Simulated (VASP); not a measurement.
S at a quarter monolayer on a four-layer 2×2 slab of W (bcc) (110), all atoms relaxed within the symmetry of the start. That symmetry holds S on the short-bridge site, which therefore needn't be a minimum. Computed with PBE GGA, VASP's PBE PAW potentials (set 64) (plane waves; VASP). Numerical set-up: PREC = Normal, EDIFF = 1E-5, 400 eV cut-off, 5×6×1 Γ-centred mesh, first-order Methfessel-Paxton smearing of 0.10 eV, potentials W S.

Task: Starting from the sites shortbridge, hollow, which ends lowest, and with what geometry?

Result: The start at hollow.
```json
[
 {"starting site": "shortbridge", "energy above the best site (eV)": "0.79", "W neighbours at the end": "2", "shortest bond to W (Å)": "2.35", "height above the top layer (Å)": "1.93", "change of the top face's work function (eV)": "+0.14"},
 {"starting site": "hollow", "energy above the best site (eV)": "0.00", "W neighbours at the end": "3", "shortest bond to W (Å)": "2.40", "height above the top layer (Å)": "1.69", "change of the top face's work function (eV)": "-0.08"}
]
```

Runs of the series that failed, ran out of time, didn't relax or are held back are left out.
